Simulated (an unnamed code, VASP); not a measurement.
# HfO2 in two plane-wave programs, part 2 of 3

Wanted: the spread between two codes on one cell, functional and k mesh. The cell is generated by rule, not measured, and may not be a known phase. The cell is taken from a series of runs on this material, whose earlier steps may have relaxed, scaled, displaced or heated it; both programs get it as it stands.

VASP 6.6.1 and the unnamed code.

So far: Starting point; the unnamed code: zone-centre phonons, LDA.

## (3) VASP: zone-centre phonons, LDA

Level of this step: LDA; plane waves and PAW (Hf_pv, O); invented cell (VASP).

The same cell, functional (in two slightly different forms) and mesh now go to VASP, with its own data sets.

Lines of VASP's logs that name or quote its potential files are left out.

INCAR reads:

```
SYSTEM = HfO2
PREC = Accurate
ENCUT = 600
EDIFF = 1E-08
NELM = 120
ISMEAR = 0
SIGMA = 0.01
LREAL = .FALSE.
ALGO = Normal
GGA = CA
NBANDS = 17
LASPH = .TRUE.
LORBIT = 11
LWAVE = .FALSE.
LCHARG = .FALSE.
ISIF = 2
IBRION = 8
LEPSILON = .TRUE.
GGA_COMPAT = .FALSE.
EFERMI = MIDGAP
KPAR = 2
```

POSCAR reads:

```
HfO2
1.0
    3.1770080182      0.0000000000      0.0000000000
   -1.5885040093      2.7513696516      0.0000000000
    0.0000000000      0.0000000000      4.5581938128
Hf O
1 2
Direct
    0.0000000000      0.0000000000      0.0000000000
    0.3333333333      0.6666666667      0.2071071478
    0.6666666667      0.3333333333      0.7928928522
```

KPOINTS reads:

```
Automatic mesh
0
Gamma
9 9 4
0 0 0
```

Potentials, in the order of the species: Hf_pv and O (LDA family, release 64).

On the command line:

```sh
$ mpirun -np 2 vasp_std
```

The program printed:

```text
[banner, memory and clock lines left out]
running    2 mpi-ranks, on    1 nodes
 distrk:  each k-point on    1 cores,    2 groups
 distr:  one band on    1 cores,    1 groups

 POSCAR found type information on POSCAR HfO
 POSCAR found :  2 types and       3 ions
 LDA part: xc-table for (Slater(with rela. corr.)+CA(PZ))
 , standard interpolation
 POSCAR, INCAR and KPOINTS ok, starting setup
 FFT: planning ... GRIDC
 FFT: planning ... GRID_SOFT
 FFT: planning ... GRID
 WAVECAR not read
 entering main loop
       N       E                     dE             d eps       ncg     rms          rms(c)
DAV:   1     0.107534462937E+03    0.10753E+03   -0.13745E+04  1462   0.140E+03
DAV:   2    -0.326294009085E+02   -0.14016E+03   -0.13693E+03  1916   0.311E+02
DAV:   3    -0.374575226124E+02   -0.48281E+01   -0.48146E+01  1813   0.540E+01
DAV:   4    -0.374913186145E+02   -0.33796E-01   -0.33788E-01  1968   0.493E+00
DAV:   5    -0.374916753761E+02   -0.35676E-03   -0.35674E-03  1810   0.461E-01    0.655E+01
DAV:   6    -0.325295890873E+02    0.49621E+01   -0.23764E+01  1555   0.344E+01    0.536E+01
DAV:   7    -0.323217017534E+02    0.20789E+00   -0.13873E+00  1632   0.937E+00    0.282E+01
DAV:   8    -0.322745836255E+02    0.47118E-01   -0.19683E-01  1973   0.358E+00    0.519E+00
DAV:   9    -0.322657702417E+02    0.88134E-02   -0.23811E-02  1722   0.141E+00    0.271E+00
DAV:  10    -0.322657018462E+02    0.68396E-04   -0.22801E-03  2084   0.389E-01    0.618E-01
DAV:  11    -0.322656484762E+02    0.53370E-04   -0.25861E-04  1810   0.134E-01    0.675E-02
DAV:  12    -0.322656530562E+02   -0.45800E-05   -0.12375E-05  1907   0.271E-02    0.706E-02
DAV:  13    -0.322656532638E+02   -0.20760E-06   -0.46115E-07  1797   0.607E-03    0.196E-03
DAV:  14    -0.322656532972E+02   -0.33336E-07   -0.60080E-08  1812   0.170E-03    0.134E-03
DAV:  15    -0.322656532996E+02   -0.23888E-08   -0.20178E-09  1165   0.327E-04
   1 F= -.32265653E+02 E0= -.32265653E+02  d E =0.000000E+00
 Linear response reoptimize wavefunctions to high precision
DAV:   1    -0.322656532996E+02   -0.73669E-10   -0.34366E-10  1319   0.145E-04
 Linear response G [H, r] |phi>, progress :
  Direction:   1
       N       E                     dE             d eps       ncg     rms
RMM:   1    -0.949738936672E+02   -0.94974E+02    0.82091E+02  2181   0.192E+02
RMM:   2    -0.882726053592E+02    0.67013E+01   -0.22543E+01  2422   0.327E+01
RMM:   3    -0.883196557702E+02   -0.47050E-01   -0.68931E-01  2895   0.413E+00
RMM:   4    -0.883259998645E+02   -0.63441E-02   -0.47773E-02  3056   0.931E-01
RMM:   5    -0.883263543065E+02   -0.35444E-03   -0.47243E-03  3013   0.219E-01
RMM:   6    -0.883263965511E+02   -0.42245E-04   -0.69528E-04  3046   0.560E-02
RMM:   7    -0.883263999924E+02   -0.34413E-05   -0.22050E-04  3044   0.162E-02
RMM:   8    -0.883263995713E+02    0.42112E-06    0.11210E-03  3011   0.622E-03
RMM:   9    -0.883263988534E+02    0.71791E-06    0.91443E-04  2872   0.377E-03
RMM:  10    -0.883263989267E+02   -0.73330E-07    0.34339E-04  2749   0.300E-03
RMM:  11    -0.883263988263E+02    0.10040E-06   -0.16012E-06  2596   0.280E-03
RMM:  12    -0.883263989611E+02   -0.13482E-06   -0.37826E-04  2415   0.269E-03
RMM:  13    -0.883264114896E+02   -0.12528E-04   -0.50653E-04  2358   0.267E-03
RMM:  14    -0.883264071042E+02    0.43854E-05   -0.53328E-04  2348   0.263E-03
 Linear response G [H, r] |phi>, progress :
  Direction:   2
       N       E                     dE             d eps       ncg     rms
RMM:   1    -0.942165271022E+02   -0.94217E+02    0.81627E+02  2140   0.190E+02
RMM:   2    -0.892010927997E+02    0.50154E+01   -0.22878E+01  2432   0.329E+01
RMM:   3    -0.892387470154E+02   -0.37654E-01   -0.68773E-01  2850   0.413E+00
RMM:   4    -0.892441539479E+02   -0.54069E-02   -0.56324E-02  3066   0.100E+00
RMM:   5    -0.892441563058E+02   -0.23579E-05   -0.52910E-03  3014   0.241E-01
RMM:   6    -0.892441558866E+02    0.41919E-06   -0.47973E-04  3058   0.640E-02
RMM:   7    -0.892441523906E+02    0.34961E-05   -0.68846E-06  3041   0.186E-02
RMM:   8    -0.892441516956E+02    0.69494E-06    0.14729E-04  3045   0.726E-03
RMM:   9    -0.892441528795E+02   -0.11839E-05    0.12459E-03  2885   0.410E-03
RMM:  10    -0.892441524427E+02    0.43683E-06    0.82856E-04  2764   0.318E-03
RMM:  11    -0.892441520433E+02    0.39942E-06    0.43808E-04  2641   0.281E-03
RMM:  12    -0.892441504108E+02    0.16325E-05    0.27721E-04  2473   0.269E-03
RMM:  13    -0.892441509838E+02   -0.57295E-06    0.23353E-04  2423   0.262E-03
RMM:  14    -0.892441511368E+02   -0.15302E-06    0.83233E-05  2419   0.260E-03
 Linear response G [H, r] |phi>, progress :
  Direction:   3
       N       E                     dE             d eps       ncg     rms
RMM:   1    -0.889737601318E+02   -0.88974E+02    0.59891E+02  2225   0.178E+02
RMM:   2    -0.894900483956E+02   -0.51629E+00   -0.13426E+01  2372   0.261E+01
[...]
RMM:   9    -0.439836102679E+00   -0.16257E-04   -0.22496E-07  5842   0.151E-03    0.273E-03
RMM:  10    -0.439833319296E+00    0.27834E-05   -0.24826E-07  6085   0.107E-03    0.828E-04
RMM:  11    -0.439837801221E+00   -0.44819E-05   -0.22245E-07  5714   0.404E-04    0.584E-04
RMM:  12    -0.439838781980E+00   -0.98076E-06    0.34625E-08  5524   0.232E-04    0.874E-05
[...]
RMM:   6    -0.210176117994E+00   -0.17541E-04   -0.38442E-06  6419   0.101E-02    0.212E-02
RMM:   7    -0.210178929068E+00   -0.28111E-05   -0.62676E-07  7293   0.254E-03    0.154E-02
RMM:   8    -0.210175743179E+00    0.31859E-05   -0.29102E-06  6966   0.100E-03    0.106E-03
RMM:   9    -0.210175249557E+00    0.49362E-06   -0.19788E-06  7385   0.341E-04    0.662E-04
RMM:  10    -0.210175371714E+00   -0.12216E-06   -0.14770E-06  7181   0.167E-04    0.279E-05
RMM:  11    -0.210175404245E+00   -0.32531E-07   -0.87826E-07  7472   0.116E-04    0.295E-05
RMM:  12    -0.210175408070E+00   -0.38247E-08   -0.38080E-07  6987   0.970E-05    0.207E-05
RMM:  13    -0.210175415649E+00   -0.75789E-08   -0.23964E-07  6867   0.910E-05    0.177E-05
RMM:  14    -0.210175433529E+00   -0.17880E-07   -0.35138E-07  6246   0.878E-05    0.870E-06
RMM:  15    -0.210175433764E+00   -0.23567E-09   -0.27086E-07  6055   0.867E-05    0.144E-06
RMM:  16    -0.210175435492E+00   -0.17275E-08   -0.28052E-07  5922   0.858E-05    0.101E-06
RMM:  17    -0.210175434688E+00    0.80362E-09   -0.19740E-07  5898   0.853E-05    0.379E-07
RMM:  18    -0.210175435949E+00   -0.12603E-08   -0.24223E-07  5864   0.850E-05    0.123E-07
RMM:  19    -0.210175434461E+00    0.14879E-08   -0.16838E-07  5903   0.848E-05    0.630E-08
 first order change of Fermi-energy   0.15806E-04
 force on displaced ion       1 direction 1 : -10.229   0.000   0.000
 Born effective charge ion    1 direction 1 :   6.119   0.000   0.000
 Linear response progress:
  Degree of freedom:   2/  4
       N       E                     dE             d eps       ncg     rms          rms(c)
RMM:   1    -0.263506763510E+00   -0.26351E+00    0.22347E+00  1844   0.960E+00
RMM:   2    -0.256022513660E+00    0.74842E-02   -0.32379E-02  2212   0.129E+00    0.456E-01
RMM:   3    -0.254717854487E+00    0.13047E-02   -0.12257E-03  2598   0.213E-01    0.207E-01
RMM:   4    -0.254005342647E+00    0.71251E-03   -0.19695E-04  2929   0.745E-02    0.133E-01
RMM:   5    -0.253660761779E+00    0.34458E-03   -0.15687E-04  2836   0.809E-02    0.465E-02
RMM:   6    -0.253603948745E+00    0.56813E-04   -0.19837E-05  3160   0.219E-02    0.220E-02
RMM:   7    -0.253630697510E+00   -0.26749E-04   -0.14100E-06  2871   0.793E-03    0.107E-02
RMM:   8    -0.253632934991E+00   -0.22375E-05    0.43071E-07  3211   0.229E-03    0.969E-03
RMM:   9    -0.253636945199E+00   -0.40102E-05   -0.50202E-06  2990   0.110E-03    0.200E-04
RMM:  10    -0.253636850052E+00    0.95147E-07   -0.38948E-06  3241   0.344E-04    0.128E-04
RMM:  11    -0.253637480065E+00   -0.63001E-06   -0.25907E-06  3088   0.184E-04    0.143E-04
RMM:  12    -0.253637473123E+00    0.69418E-08   -0.95677E-07  3241   0.107E-04    0.978E-05
RMM:  13    -0.253637471146E+00    0.19768E-08   -0.46336E-07  3211   0.852E-05    0.150E-05
RMM:  14    -0.253637479937E+00   -0.87911E-08   -0.27762E-07  3187   0.778E-05    0.125E-05
RMM:  15    -0.253637479966E+00   -0.29037E-10    0.22638E-08  2907   0.754E-05    0.296E-06
 first order change of Fermi-energy  -0.27562E-04
 force on displaced ion       1 direction 3 :   0.000  -0.000 -19.979
 Born effective charge ion    1 direction 3 :   0.000   0.000   2.483
 Linear response progress:
  Degree of freedom:   3/  4
       N       E                     dE             d eps       ncg     rms          rms(c)
RMM:   1    -0.359362758830E+00   -0.35936E+00    0.31284E-01 12979   0.393E+00
RMM:   2    -0.355589875146E+00    0.37729E-02   -0.58566E-03  8852   0.567E-01    0.102E+00
RMM:   3    -0.356750928711E+00   -0.11611E-02   -0.74669E-04  8266   0.184E-01    0.599E-01
RMM:   4    -0.358985866499E+00   -0.22349E-02   -0.80570E-04  8490   0.191E-01    0.446E-02
RMM:   5    -0.358707445824E+00    0.27842E-03   -0.36100E-05  9191   0.378E-02    0.307E-02
RMM:   6    -0.358624580750E+00    0.82865E-04   -0.23500E-06  9618   0.962E-03    0.258E-02
RMM:   7    -0.358607987536E+00    0.16593E-04   -0.35305E-07  9568   0.345E-03    0.453E-03
RMM:   8    -0.358604447930E+00    0.35396E-05   -0.99570E-08  9851   0.101E-03    0.140E-03
RMM:   9    -0.358608218071E+00   -0.37701E-05   -0.25693E-07 10208   0.462E-04    0.176E-04
RMM:  10    -0.358607734117E+00    0.48395E-06   -0.11889E-08 10620   0.201E-04    0.116E-04
RMM:  11    -0.358607603162E+00    0.13096E-06   -0.25552E-07 10843   0.125E-04    0.454E-05
RMM:  12    -0.358607606222E+00   -0.30601E-08   -0.16201E-07 11054   0.107E-04    0.957E-06
RMM:  13    -0.358607618331E+00   -0.12109E-07   -0.93955E-08 10598   0.100E-04    0.207E-06
RMM:  14    -0.358607618007E+00    0.32375E-09   -0.78526E-08 10071   0.984E-05    0.631E-07
 first order change of Fermi-energy  -0.22228E-04
 force on displaced ion       2 direction 1 : -11.746   0.001   0.001
 Born effective charge ion    2 direction 1 :  -3.060  -0.000  -0.000
 Linear response progress:
  Degree of freedom:   4/  4
       N       E                     dE             d eps       ncg     rms          rms(c)
RMM:   1    -0.372875752441E+00   -0.37288E+00    0.27806E-01  3363   0.376E+00
RMM:   2    -0.368336833322E+00    0.45389E-02   -0.60957E-03  2236   0.551E-01    0.838E-01
RMM:   3    -0.369188891734E+00   -0.85206E-03   -0.11265E-03  2261   0.198E-01    0.514E-01
RMM:   4    -0.370996621805E+00   -0.18077E-02   -0.88523E-04  2203   0.186E-01    0.380E-02
RMM:   5    -0.370741629310E+00    0.25499E-03   -0.53359E-05  2323   0.411E-02    0.271E-02
RMM:   6    -0.370540965602E+00    0.20066E-03   -0.89017E-06  2415   0.221E-02    0.134E-02
RMM:   7    -0.370560090710E+00   -0.19125E-04   -0.75157E-07  2598   0.359E-03    0.871E-03
RMM:   8    -0.370566201104E+00   -0.61104E-05   -0.80052E-08  2639   0.169E-03    0.145E-03
RMM:   9    -0.370565451443E+00    0.74966E-06   -0.18622E-07  2455   0.114E-03    0.357E-04
RMM:  10    -0.370565687335E+00   -0.23589E-06   -0.19168E-08  2810   0.294E-04    0.423E-04
RMM:  11    -0.370565801433E+00   -0.11410E-06   -0.51207E-08  2838   0.115E-04    0.247E-04
RMM:  12    -0.370565968830E+00   -0.16740E-06   -0.41803E-08  2753   0.130E-04    0.112E-04
RMM:  13    -0.370565953931E+00    0.14899E-07   -0.96720E-08  2893   0.995E-05    0.101E-05
RMM:  14    -0.370565956094E+00   -0.21633E-08   -0.64706E-08  2847   0.908E-05    0.109E-05
 first order change of Fermi-energy   0.89485E+00
 force on displaced ion       2 direction 3 :   0.000   0.000 -14.740
 Born effective charge ion    2 direction 3 :   0.000   0.000  -1.242
 Born effective charges drift removed
 Linear response finished
```

(Continued in part 3 of 3.)

[Lines on the potential files, build, host, timing and source positions are cut from VASP's logs without a mark.]

[Logs are printed without paths, hosts, clocks, repeated set-up lines and the standing remarks that a program may print on its own settings, such as how far it seeks lower states.]

[Hosts, paths, dates, database ids (printed as entryN), source tags and the programs' standing remarks are cut or masked in the printed files.]

[VASP runs that did not converge can be left out without a line of their own.]
